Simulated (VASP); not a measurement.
Method: PBEsol GGA, VASP's PBE PAW potentials (set 64) (plane waves; VASP).

VASP input:

POSCAR:
```
TlBr
1
    3.9104678260    -0.0000000000    -0.0000000000
   -0.0000000000     3.9104678260    -0.0000000000
    0.0000000000    -0.0000000000     3.9104678260
Tl Br
1 1
Direct
  0.0000000000   0.0000000000   0.0000000000
  0.5000000000   0.5000000000   0.5000000000
```

### KPOINTS
```
K-points
0
G
 10 10 10
```

INCAR:
```
# general
SYSTEM  =TlBr
PREC    =Accurate
ENCUT   =400
LREAL   =.False.
LASPH   =.True.

# electronic loop
EDIFF   =1E-8
NELM    =100
ALGO    =Normal
LMAXMIX =4

# smearing
ISMEAR  =0
SIGMA   =0.01

# functional
GGA     =PS

# ions
IBRION  =8
NSW     =1

# output
LWAVE   =.False.
LCHARG  =.False.

# other
LEPSILON=.True.
```

POTCAR, in this order: Tl_d Br (PBE.64 set). Program: vasp_std.

Output

### OUTCAR
```
 ion  position               nearest neighbor table
   1  0.000  0.000  0.000-   2 3.39   2 3.39   2 3.39   2 3.39   2 3.39   2 3.39   2 3.39   2 3.39
  LATTYP: Found a simple cubic cell.
 ALAT       =     3.9104678260
 Subroutine PRICEL returns:
 Original cell was already a primitive cell.
 Subroutine GETGRP returns: Found 48 space group operations
The static configuration has the point symmetry O_h .
The dynamic configuration has the point symmetry O_h .
 Subroutine INISYM returns: Found 48 space group operations
 Subroutine IBZKPT returns following result:
 Found     56 irreducible k-points:

 Following reciprocal coordinates:
            Coordinates               Weight
  0.000000  0.000000  0.000000      1.000000
  0.100000  0.000000  0.000000      6.000000
  0.200000  0.000000  0.000000      6.000000
  0.300000  0.000000  0.000000      6.000000
  0.400000  0.000000  0.000000      6.000000
  0.500000  0.000000  0.000000      3.000000
  0.100000  0.100000  0.000000     12.000000
  0.200000  0.100000  0.000000     24.000000
  0.300000  0.100000  0.000000     24.000000
  0.400000  0.100000  0.000000     24.000000
  0.500000  0.100000  0.000000     12.000000
  0.200000  0.200000  0.000000     12.000000
  0.300000  0.200000  0.000000     24.000000
  0.400000  0.200000  0.000000     24.000000
  0.500000  0.200000  0.000000     12.000000
  0.300000  0.300000  0.000000     12.000000
  0.400000  0.300000  0.000000     24.000000
  0.500000  0.300000  0.000000     12.000000
  0.400000  0.400000  0.000000     12.000000
  0.500000  0.400000  0.000000     12.000000
  0.500000  0.500000  0.000000      3.000000
  0.100000  0.100000  0.100000      8.000000
  0.200000  0.100000  0.100000     24.000000
  0.300000  0.100000  0.100000     24.000000
  0.400000  0.100000  0.100000     24.000000
  0.500000  0.100000  0.100000     12.000000
  0.200000  0.200000  0.100000     24.000000
  0.300000  0.200000  0.100000     48.000000
  0.400000  0.200000  0.100000     48.000000
  0.500000  0.200000  0.100000     24.000000
  0.300000  0.300000  0.100000     24.000000
  0.400000  0.300000  0.100000     48.000000
  0.500000  0.300000  0.100000     24.000000
  0.400000  0.400000  0.100000     24.000000
  0.500000  0.400000  0.100000     24.000000
  0.500000  0.500000  0.100000      6.000000
  0.200000  0.200000  0.200000      8.000000
  0.300000  0.200000  0.200000     24.000000
  0.400000  0.200000  0.200000     24.000000
  0.500000  0.200000  0.200000     12.000000
 Subroutine IBZKPT_HF returns following result:
   k-points           NKPTS =     56   k-points in BZ     NKDIM =     56   number of bands    NBANDS=     14
   number of dos      NEDOS =    301   number of ions     NIONS =      2
   total plane-waves  NPLWV =  21952
   dimension x,y,z NGX =    28 NGY =   28 NGZ =   28
   dimension x,y,z NGXF=    56 NGYF=   56 NGZF=   56
   ions per type =               1   1
   PREC   = accura    normal or accurate (medium, high low for compatibility)
   ISTART =      0    job   : 0-new  1-cont  2-samecut
   ICHARG =      2    charge: 1-file 2-atom 10-const
   ISPIN  =      1    spin polarized calculation?
   LNONCOLLINEAR =      F non collinear calculations
   LSORBIT =      F    spin-orbit coupling
   INIWAV =      1    electr: 0-lowe 1-rand  2-diag
   ENCUT  =  400.0 eV  29.40 Ry    5.42 a.u.   6.38  6.38  6.38*2*pi/ulx,y,z
   NELM   =    100;   NELMIN=  2; NELMDL= -5     # of ELM steps
   EDIFF  = 0.1E-07   stopping-criterion for ELM
   LREAL  =      F    real-space projection
   NLSPLINE    = F    spline interpolate recip. space projectors
   LMAXMIX     =    4 max onsite mixed and CHGCAR
...
```

**OUTCAR**
```


 HEAD OF MICROSCOPIC STATIC DIELECTRIC TENSOR (INDEPENDENT PARTICLE, excluding Hartree and local field effects)
 ------------------------------------------------------
           7.253499     0.000000     0.000000
           0.000000     7.253499     0.000000
          -0.000000     0.000000     7.253499
 ------------------------------------------------------

 MACROSCOPIC STATIC DIELECTRIC TENSOR (including local field effects in DFT)
 ------------------------------------------------------
           6.669870    -0.000000     0.000000
          -0.000000     6.669870     0.000000
           0.000000    -0.000000     6.669870
 ------------------------------------------------------

 PIEZOELECTRIC TENSOR (including local field effects)  for field in x, y, z        (e  Angst)
          XX          YY          ZZ          XY          YZ          ZX
  --------------------------------------------------------------------------------
  x     0.00000     0.00000     0.00000     0.00000     0.00000     0.00000
  y     0.00000     0.00000     0.00000     0.00000     0.00000     0.00000
  z     0.00000     0.00000     0.00000     0.00000     0.00000     0.00000

 PIEZOELECTRIC TENSOR (including local field effects)  for field in x, y, z        (C/m^2)
          XX          YY          ZZ          XY          YZ          ZX
  --------------------------------------------------------------------------------
  x     0.00000     0.00000     0.00000     0.00000     0.00000     0.00000
  y     0.00000     0.00000     0.00000     0.00000     0.00000     0.00000
  z     0.00000     0.00000     0.00000     0.00000     0.00000     0.00000

 BORN EFFECTIVE CHARGES (including local field effects) (in |e|, cummulative output)
 ---------------------------------------------------------------------------------
 ion    1
    1     2.17233     0.00000     0.00000
    2    -0.00000     2.17233     0.00000
    3     0.00000     0.00000     2.17233
 ion    2
    1    -2.17233     0.00000     0.00000
    2     0.00000    -2.17233     0.00000
    3    -0.00000     0.00000    -2.17233
```
(Selected blocks of OUTCAR.)

**OUTCAR**
```
 val. band max:        2.8414622025   @ k =   0.5000   0.0000   0.0000

 cond. band min:       4.4243998413   @ k =   0.5000   0.0000   0.0000


 Fermi energy:         2.8835316100

 k-point     1 :       0.0000    0.0000    0.0000
  band No.  band energies     occupation
      1     -11.2493      2.00000
      2      -7.3424      2.00000
      3      -7.3424      2.00000
      4      -7.1332      2.00000
      5      -7.1332      2.00000
      6      -7.1332      2.00000
      7      -2.0114      2.00000
      8       1.2805      2.00000
      9       1.2805      2.00000
     10       1.2805      2.00000
     11       9.5506      0.00000
     12       9.5506      0.00000
     13      10.1875      0.00000
     14      10.1875      0.00000

 k-point     2 :       0.1000    0.0000    0.0000
  band No.  band energies     occupation
      1     -11.2237      2.00000
      2      -7.3412      2.00000
      3      -7.3276      2.00000
      4      -7.1407      2.00000
      5      -7.1407      2.00000
      6      -7.1326      2.00000
      7      -2.1242      2.00000
      8       1.3296      2.00000
      9       1.3296      2.00000
     10       1.3493      2.00000
     11       8.8614      0.00000
     12       9.6115      0.00000
     13      10.0199      0.00000
     14      10.0199      0.00000

 k-point     3 :       0.2000    0.0000    0.0000
  band No.  band energies     occupation
      1     -11.1552      2.00000
      2      -7.3379      2.00000
      3      -7.2893      2.00000
      4      -7.1598      2.00000
      5      -7.1598      2.00000
      6      -7.1309      2.00000
      7      -2.4099      2.00000
      8       1.4632      2.00000
      9       1.4632      2.00000
     10       1.5693      2.00000
     11       7.5394      0.00000
     12       9.5872      0.00000
     13       9.5872      0.00000
     14       9.7888      0.00000

 k-point     4 :       0.3000    0.0000    0.0000
  band No.  band energies     occupation
...
```

The dielectric response may not be converged in the k-mesh; for small gaps it tends to come out too large. Unless said otherwise, spin-orbit coupling is left out, though it shifts the bands of the heavy elements here.

The compound is TlBr in the CsCl type structure. It was relaxed first, which changed the volume by -6 %.
